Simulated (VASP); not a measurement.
# CaBrCl in VASP: notebook

The runs below take CaBrCl through single point, with PBE.

All numbers are computed with VASP 6.6.1; they aren't measurements. Logs are shortened: lines on timing, memory, paths and dates and some standing lists are left out, and cuts for length are marked.

## (1) Starting point

The cell holds a sheet with vacuum, 3 atoms: a = 4.205 Å, b = 4.205 Å, c = 29.267 Å, α = 90.00°, β = 90.00°, γ = 120.00°.

The cell was built by a generator and needn't be a form met in nature.

## (2) Single point, PBE

Contents of INCAR:

```
SYSTEM = CaBrCl
PREC = Accurate
ENCUT = 520
EDIFF = 1E-6
ISMEAR = 0
SIGMA = 0.02
LREAL = .False.
LASPH = .True.
NELM = 100
ALGO = Normal
ISIF = 2
LWAVE = .False.
LCHARG = .False.
LDIPOL = .True.
IDIPOL = 3
DIPOL = 0.5 0.5 0.292
GGA = PE
NBANDS = 19
```

Contents of KPOINTS:

```
regular mesh
0
Gamma
  6 6 1
  0 0 0
```

Contents of POSCAR:

```
CaBrCl
1.0
    4.2049383649      0.0000000000      0.0000000000
   -2.1024691824      3.6415834454      0.0000000000
    0.0000000000      0.0000000000     29.2668035600
Ca Br Cl
1 1 1
Direct
    0.0000000000      0.0000000000      0.2945032264
    0.3333333333      0.6666666667      0.2396315967
    0.6666666667      0.3333333333      0.3408496941
```

Potentials or basis: VASP PAW PBE potentials, release 64 (Ca_sv, Br, Cl).

On the command line:

```sh
> cat potpaw_PBE.64/Ca_sv/POTCAR potpaw_PBE.64/Br/POTCAR potpaw_PBE.64/Cl/POTCAR > POTCAR
> mpirun -np 1 vasp_std > vasp.out
```

OUTCAR:

```text
SYSTEM = CaBrCl
   PREC = Accurate
   ENCUT = 520
   EDIFF = 1E-6
   ISMEAR = 0
   LREAL = .False.
   LASPH = .True.
   NELM = 100
   ISIF = 2
   GGA = PE

 ion  position               nearest neighbor table
   1  0.000  0.000  0.295-   3 2.78   3 2.78   3 2.78   2 2.91   2 2.91   2 2.91
   2  0.333  0.667  0.240-   1 2.91   1 2.91   1 2.91
   3  0.667  0.333  0.341-   1 2.78   1 2.78   1 2.78

  LATTYP: Found a hexagonal cell.
 ALAT       =     4.2049383649
 C/A-ratio  =     6.9601028648

  Lattice vectors:

 A1 = (   4.2049383649,   0.0000000000,   0.0000000000)
 A2 = (  -2.1024691824,   3.6415834454,   0.0000000000)
 A3 = (   0.0000000000,   0.0000000000,  29.2668035600)

Analysis of symmetry for initial positions (statically):
=====================================================================
 Subroutine PRICEL returns:
 Original cell was already a primitive cell.

 Routine SETGRP: Setting up the symmetry group for a
 hexagonal supercell.

 Subroutine GETGRP returns: Found  6 space group operations
 (whereof  6 operations were pure point group operations)
 out of a pool of 24 trial point group operations.

The static configuration has the point symmetry C_3v.

Analysis of symmetry for dynamics (positions and initial velocities):
=====================================================================
 Subroutine PRICEL returns:
 Original cell was already a primitive cell.

 Routine SETGRP: Setting up the symmetry group for a
 hexagonal supercell.

 Subroutine GETGRP returns: Found  6 space group operations
 (whereof  6 operations were pure point group operations)
 out of a pool of 24 trial point group operations.

The dynamic configuration has the point symmetry C_3v.

 Subroutine INISYM returns: Found  6 space group operations
 (whereof  6 operations are pure point group operations),
 and found     1 'primitive' translations

----------------------------------------------------------------------------------------

                                     Primitive cell

  volume of cell :     448.1518

  direct lattice vectors                    reciprocal lattice vectors
     4.204938365  0.000000000  0.000000000     0.237815614  0.137302909  0.000000000
[... 73 lines left out ...]
   NSW    =      0    number of steps for IOM
   IBRION =     -1    ionic relax: 0-MD 1-quasi-New 2-CG
   NFREE  =      0    steps in history (QN), initial steepest desc. (CG)
   ISIF   =      2    stress and relaxation
   ISYM   =      2    0-nonsym 1-usesym 2-fastsym
   POTIM  = 0.5000    time-step for ionic-motion
   TEBEG  =    0.0;   TEEND  =   0.0 temperature during run
   PSTRESS=    0.0 pullay stress
   NELECT =      24.0000    total number of electrons
   NUPDOWN=      -1.0000    fix difference up-down
   EMIN   =  10.00;   EMAX   =-10.00  energy-range for DOS
   EFERMI =   0.00;   METHOD = LEGACY
   ISMEAR =     0;   SIGMA  =   0.02  broadening in eV -4-tet -1-fermi 0-gaus
   EFERMI_NEDOS =   21; number of points for ismear=-14 and -15
   IALGO  =     38    algorithm
   IMIX   =      4    mixing-type and parameters
     AMIX     =   0.40;   BMIX     =  1.00
     AMIX_MAG =   1.60;   BMIX_MAG =  1.00
  volume/ion in A,a.u.               =     149.38      1008.09
  Fermi-wavevector in a.u.,A,eV,Ry     =   0.617073  1.166100  5.180821  0.380780
  Thomas-Fermi vector in A             =   1.675029
   LORBIT       =      0    0 simple, 1 ext, 2 COOP (PROOUT), +10 PAW based schemes
   GGA     = PE    functional components
   LHFCALC =     F    Hartree Fock is set to
   AEXX    =    0.0000 exact exchange contribution
   IVDW    =     0    specifies the selected vdW correction
   LEPSILON=     F    determine dielectric tensor
   LRPA    =     F    only Hartree local field effects (RPA)
 non-spin polarized calculation
 Gauss-broadening in eV      SIGMA  =   0.02
  energy-cutoff  :      520.00
  volume of cell :      448.15
 maximum number of plane-waves:     12110
 NGX is ok and might be reduce to    32
   NGX = 15   NGY = 15   NGZ =109

 dipolmoment           0.000000      0.000000      0.000011 electrons x Angstroem

 number of electron      23.9999998 magnetization

 dipolmoment           0.000000      0.000000     -0.024391 electrons x Angstroem

 Free energy of the ion-electron system (eV)
  ---------------------------------------------------
  ext. energy  EPLUGINS =         0.00000000
  ---------------------------------------------------
  free energy    TOTEN  =       -12.08286106 eV

  energy without entropy =      -12.08286106  energy(sigma->0) =      -12.08286106

 E-fermi :  -5.9985     XC(G=0):  -1.9266

 val. band max:       -6.2115378979   @ k =   0.0000   0.0000   0.0000
 cond. band min:      -1.0009913146   @ k =   0.5000   0.0000   0.0000
 fundamental gap:      5.2105465832
 Fermi energy:        -5.9985076061

 k-point     1 :       0.0000    0.0000    0.0000
  band No.  band energies     occupation
      1     -44.8413      2.00000
      2     -25.9009      2.00000
      3     -25.8216      2.00000
      4     -25.8216      2.00000
      5     -19.2746      2.00000
      6     -18.5996      2.00000
[... 131 lines left out ...]
      6     -18.4874      2.00000
[... 11 lines left out ...]
     18       2.9942      0.00000
     19       3.3956      0.00000

------------------------ aborting loop because EDIFF is reached ----------------------------------------

 vacuum level on the upper side and lower side of the slab       (xc-potential included)        -0.148         0.135

  FORCE on cell =-STRESS in cart. coord.  units (eV):
  Direction    XX          YY          ZZ          XY          YZ          ZX
  --------------------------------------------------------------------------------------
  -------------------------------------------------------------------------------------
  Total        0.0511513      0.0511513      0.0251330      0.0000000     -0.0000000     -0.0000000
  in kB        0.1828697      0.1828697      0.0898525      0.0000000     -0.0000000     -0.0000000
  external PRESSURE =       0.1518639 kB  Pullay stress =       0.0000000 kB

 VOLUME and BASIS-vectors are now :
 -----------------------------------------------------------------------------
  energy-cutoff  :      520.00
  volume of cell :      448.15
      direct lattice vectors                 reciprocal lattice vectors
     4.204938365  0.000000000  0.000000000     0.237815614  0.137302909  0.000000000
    -2.102469182  3.641583445  0.000000000     0.000000000  0.274605818  0.000000000
     0.000000000  0.000000000 29.266803560     0.000000000  0.000000000  0.034168405

 POSITION                                       TOTAL-FORCE (eV/Angst)
 -----------------------------------------------------------------------------------
      0.00000      0.00000      8.61917        -0.000000      0.000000     -0.001234
     -0.00000      2.42772      7.01325        -0.000000      0.000000     -0.015153
      2.10247      1.21386      9.97558         0.000000     -0.000000      0.016387
 -----------------------------------------------------------------------------------
    total drift:                               -0.000000      0.000000     -0.000256

  FREE ENERGIE OF THE ION-ELECTRON SYSTEM (eV)
  ---------------------------------------------------
  free  energy   TOTEN  =       -12.0828610640 eV

  energy  without entropy=      -12.0828610640  energy(sigma->0) =      -12.08286106

 vacuum level on the upper side and lower side of the slab         1.291         1.579
```

Run time: 99 s. Hardware: 1 thread of Intel Xeon Platinum 8559C (Emerald Rapids), shared host; peak memory 0.54 GiB.

What came out:

* Free energy: -12.0829 eV
* Largest force: 0.016 eV/Å
* Band gap on the k mesh: 5.21 eV, indirect (least direct gap 5.45 eV)

Forces in eV/Å, atoms in the order of the input:
```
Ca   0.000  0.000 -0.001
Br   0.000  0.000 -0.015
Cl   0.000  0.000  0.016
```

Levels at points of the mesh, in eV from the valence-band top:
```
           k point  band 10  band 11  band 12  band 13  band 14  band 15
(0.00, 0.00, 0.00)    -0.27     0.00     0.00     5.45     5.88     5.88
(0.50, 0.00, 0.00)    -0.81    -0.40    -0.38     5.21     6.66     6.91
```

## (3) Single point, PBE

Contents of INCAR:

```
SYSTEM = CaBrCl
ALGO = Normal
DIPOL = 0.5 0.5 0.292
EDIFF = 1E-6
ENCUT = 520
GGA = PE
IDIPOL = 3
ISIF = 2
ISMEAR = 0
LASPH = .True.
LCHARG = .True.
LDIPOL = .True.
LELF = .True.
LREAL = .False.
LVACPOTAV = .True.
LVHAR = .True.
LWAVE = .False.
NBANDS = 19
NELM = 100
PREC = Accurate
SIGMA = 0.02
```

Contents of KPOINTS:

```
k-points
0
Gamma
  6 6 1
  0 0 0
```

POSCAR is that of step 2.

Potentials or basis: VASP PAW PBE potentials, release 64 (Ca_sv, Br, Cl).

On the command line:

```sh
> cat potpaw_PBE.64/Ca_sv/POTCAR potpaw_PBE.64/Br/POTCAR potpaw_PBE.64/Cl/POTCAR > POTCAR
> mpirun -np 1 vasp_std > vasp.out
```

Wall time 95 s (1 thread of Intel Xeon Platinum 8559C (Emerald Rapids), shared host); peak memory 0.54 GiB.

Results (log left out):

```
Free energy                            : -12.0829 eV
Largest force                          : 0.016 eV/Å
Band gap on the k mesh                 : 5.21 eV, indirect (least direct gap 5.45 eV)
Ionisation potential of the upper face : 7.51 eV
```

Forces in eV/Å, atoms in the order of the input:
```
Ca   0.000  0.000 -0.001
Br   0.000  0.000 -0.015
Cl   0.000  0.000  0.016
```

Levels at points of the mesh, in eV from the valence-band top:
| k point | band 9 | band 10 | band 11 | band 12 | band 13 | band 14 | band 15 | band 16 |
| --- | --- | --- | --- | --- | --- | --- | --- | --- |
| (0.00, 0.00, 0.00) | -1.27 | -0.27 | 0.00 | 0.00 | 5.45 | 5.88 | 5.88 | 6.37 |
| (0.50, 0.00, 0.00) | -1.27 | -0.81 | -0.40 | -0.38 | 5.21 | 6.66 | 6.91 | 7.44 |

## (4) Single point, PBE

This run uses another cell than the first one, of 148.89 Å³/atom, 0.997 times its volume.

Contents of INCAR:

```
SYSTEM = CaBrCl
ALGO = Normal
DIPOL = 0.5 0.5 0.292
EDIFF = 1E-6
ENCUT = 520
GGA = PE
IDIPOL = 3
ISIF = 2
ISMEAR = 0
LASPH = .TRUE.
LCHARG = .TRUE.
LDIPOL = .TRUE.
LELF = .TRUE.
LREAL = .FALSE.
LVACPOTAV = .TRUE.
LVHAR = .TRUE.
LWAVE = .FALSE.
NBANDS = 19
NELM = 100
PREC = Accurate
SIGMA = 0.02
```

Contents of KPOINTS:

```
k-points
0
G
  6 6 1
  0 0 0
```

Contents of POSCAR:

```
CaBrCl
1.0
    4.1980092527      0.0000000000      0.0000000000
   -2.0990046263      3.6355826582      0.0000000000
    0.0000000000      0.0000000000     29.2668035600
Ca Br Cl
1 1 1
Direct
    0.0000000000      0.0000000000      0.2945482436
    0.3333333333      0.6666666667      0.2393980876
    0.6666666667      0.3333333333      0.3410381860
```

On the command line:

```sh
> cat potpaw_PBE.64/Ca_sv/POTCAR potpaw_PBE.64/Br/POTCAR potpaw_PBE.64/Cl/POTCAR > POTCAR
> mpirun -np 1 vasp_std > vasp.out
```

Wall time 1.7 min (1 thread of Intel Xeon Platinum 8559C (Emerald Rapids), shared host); peak memory 0.54 GiB.

Results (log left out):

- Free energy: -12.0827 eV
- Largest force: 0.017 eV/Å
- Band gap on the k mesh: 5.19 eV, indirect (least direct gap 5.44 eV)
- Ionisation potential of the upper face: 7.49 eV

Forces on the atoms (eV/Å):
```
Ca   0.000  0.000 -0.017
Br   0.000  0.000  0.004
Cl   0.000  0.000  0.012
```

Levels at points of the mesh, in eV from the valence-band top:
| k point | band 8 | band 9 | band 10 | band 11 | band 12 | band 13 | band 14 | band 15 | band 16 | band 17 |
| --- | --- | --- | --- | --- | --- | --- | --- | --- | --- | --- |
| (0.00, 0.00, 0.00) | -1.28 | -1.28 | -0.29 | 0.00 | 0.00 | 5.44 | 5.87 | 5.87 | 6.34 | 6.74 |
| (0.50, 0.00, 0.00) | -1.59 | -1.29 | -0.83 | -0.41 | -0.38 | 5.19 | 6.66 | 6.91 | 7.43 | 7.49 |

A hybrid or GW would open this gap; PBE tends to underestimate it.
